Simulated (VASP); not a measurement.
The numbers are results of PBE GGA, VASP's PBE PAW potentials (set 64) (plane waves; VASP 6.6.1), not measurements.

A VASP calculation is set up with these files.

### POSCAR
```
SrCl2
1
   -0.0175978829     3.5195765731     3.5195765731
    3.5019786902     0.0000000000     3.5019786902
    3.5195765731     3.5195765731    -0.0175978829
Sr Cl
1 2
Direct
  0.0000000000   0.0000000000   0.0000000000
  0.2500000000   0.2500000000   0.2500000000
  0.7500000000   0.7500000000   0.7500000000
```

### INCAR
```
LWAVE  =  F
GGA  =  PE
LMAXMIX  =  4   # l cut-off of mixed one-centre charges
ENCUT  =  480
IBRION  =  2   # conjugate gradients
EDIFFG  =  -0.01
LCHARG  =  F
ISIF  =  2   # forces and stress, cell fixed
LASPH  =  T
NSW  =  30   # most ionic steps
ISMEAR  =  0
EDIFF  =  1E-7
SIGMA  =  0.05
ALGO  =  Normal   # blocked Davidson
LREAL  =  F   # projection in real space or not
PREC  =  Accurate
SYSTEM  =  SrCl2
NELM  =  100   # most electronic steps
```

**KPOINTS**
```
K-points
0
gamma
6 6 6
0 0 0
```

POTCAR, in this order: Sr_sv Cl (PBE.64 set). Program: vasp_std.

What VASP printed:

**OSZICAR**
```
       N       E                     dE             d eps       ncg     rms          rms(c)
DAV:   1     0.145871159853E+03    0.14587E+03   -0.11124E+04  1472   0.126E+03
DAV:   2    -0.393100271722E+01   -0.14980E+03   -0.14684E+03  1968   0.241E+02
DAV:   3    -0.127772429026E+02   -0.88462E+01   -0.88397E+01  1960   0.636E+01
DAV:   4    -0.130747317981E+02   -0.29749E+00   -0.29743E+00  2616   0.957E+00
DAV:   5    -0.130775613725E+02   -0.28296E-02   -0.28295E-02  2048   0.835E-01    0.123E+01
DAV:   6    -0.127717241754E+02    0.30584E+00   -0.82225E-01  2000   0.518E+00    0.806E+00
DAV:   7    -0.127813844501E+02   -0.96603E-02   -0.45172E-01  2312   0.419E+00    0.210E+00
DAV:   8    -0.127873740877E+02   -0.59896E-02   -0.61496E-02  1808   0.149E+00    0.317E-01
DAV:   9    -0.127889028026E+02   -0.15287E-02   -0.26428E-03  2144   0.313E-01    0.117E-01
DAV:  10    -0.127902345533E+02   -0.13318E-02   -0.11341E-03  1680   0.223E-01    0.311E-02
DAV:  11    -0.127903151475E+02   -0.80594E-04   -0.10158E-04  2288   0.581E-02    0.378E-02
DAV:  12    -0.127903247987E+02   -0.96512E-05   -0.13388E-05  1864   0.210E-02    0.128E-02
DAV:  13    -0.127903280040E+02   -0.32052E-05   -0.89062E-06  1992   0.162E-02    0.372E-03
DAV:  14    -0.127903278987E+02    0.10527E-06   -0.34442E-07  1856   0.403E-03    0.303E-03
DAV:  15    -0.127903278778E+02    0.20867E-07   -0.27284E-08  1680   0.115E-03
   1 F= -.12790328E+02 E0= -.12790328E+02  d E =-.127903E+02
       N       E                     dE             d eps       ncg     rms          rms(c)
DAV:   1    -0.127903524864E+02   -0.24588E-04   -0.39937E-03  1488   0.312E-01    0.244E-02
DAV:   2    -0.127903658359E+02   -0.13350E-04   -0.14358E-04  1976   0.767E-02    0.134E-02
DAV:   3    -0.127903652159E+02    0.62008E-06   -0.22745E-06  2208   0.921E-03    0.930E-03
DAV:   4    -0.127903648309E+02    0.38498E-06   -0.28012E-06  2112   0.915E-03    0.343E-03
DAV:   5    -0.127903648537E+02   -0.22869E-07   -0.26871E-07  1784   0.316E-03
   2 F= -.12790365E+02 E0= -.12790365E+02  d E =-.369759E-04
       N       E                     dE             d eps       ncg     rms          rms(c)
DAV:   1    -0.127903178571E+02    0.46974E-04   -0.35889E-02  1472   0.935E-01    0.727E-02
DAV:   2    -0.127904386012E+02   -0.12074E-03   -0.13030E-03  1888   0.231E-01    0.410E-02
DAV:   3    -0.127904333688E+02    0.52324E-05   -0.20930E-05  2272   0.281E-02    0.283E-02
DAV:   4    -0.127904299054E+02    0.34634E-05   -0.26533E-05  2064   0.282E-02    0.103E-02
DAV:   5    -0.127904301247E+02   -0.21931E-06   -0.26050E-06  1928   0.974E-03    0.581E-03
DAV:   6    -0.127904302268E+02   -0.10203E-06   -0.17574E-07  2024   0.258E-03    0.426E-03
DAV:   7    -0.127904300720E+02    0.15475E-06   -0.11553E-06  1760   0.591E-03    0.502E-03
DAV:   8    -0.127904300770E+02   -0.49524E-08   -0.94074E-08  1112   0.192E-03
   3 F= -.12790430E+02 E0= -.12790430E+02  d E =-.102199E-03
```

OUTCAR:
```
------------------------ aborting loop because EDIFF is reached ----------------------------------------
  FORCE on cell =-STRESS in cart. coord.  units (eV):
  Direction    XX          YY          ZZ          XY          YZ          ZX
  --------------------------------------------------------------------------------------
  Total        0.0406467      0.0410949      0.0406467      0.0000000      0.0000000      0.0522976
  in kB        0.7468706      0.7551069      0.7468706      0.0000000      0.0000000      0.9609532
  external PRESSURE =       0.7496160 kB  Pullay stress =       0.0000000 kB
  volume of cell :       87.19
      direct lattice vectors                 reciprocal lattice vectors
    -0.017597883  3.519576573  3.519576573    -0.141355765  0.142062543  0.141355765
     3.501978690  0.000000000  3.501978690     0.142776426 -0.142062543  0.142776426
     3.519576573  3.519576573 -0.017597883     0.141355765  0.142062543 -0.141355765
 POSITION                                       TOTAL-FORCE (eV/Angst)
 -----------------------------------------------------------------------------------
      0.00000      0.00000      0.00000        -0.000000      0.000000     -0.000000
      1.75099      1.76376      1.75099         0.000000      0.005351      0.000000
      5.25297      5.27540      5.25297        -0.000000     -0.005351     -0.000000
 -----------------------------------------------------------------------------------
    total drift:                                0.000000      0.000000      0.000000
  FREE ENERGIE OF THE ION-ELECTRON SYSTEM (eV)
  ---------------------------------------------------
  free  energy   TOTEN  =       -12.7904300770 eV

  energy  without entropy=      -12.7904300770  energy(sigma->0) =      -12.79043008

 reached required accuracy - stopping structural energy minimisation
```
(Selected blocks of OUTCAR.)

File CONTCAR:
```
SrCl2
   1.00000000000000
    -0.0175978829000000    3.5195765731000002    3.5195765731000002
     3.5019786902000001    0.0000000000000000    3.5019786902000001
     3.5195765731000002    3.5195765731000002   -0.0175978829000000
  Sr              Cl
     1     2
Direct
     0.0000000000000000    0.0000000000000000    0.0000000000000000
     0.2505638570772469    0.2494361429227531    0.2505638570772469
     0.7494361429227531    0.7505638570772469    0.7494361429227531
```

The compound is SrCl2 in the fluorite structure. This cell was strained or had an atom moved on purpose. Symmetry was kept, so distortions that lower it aren't found.
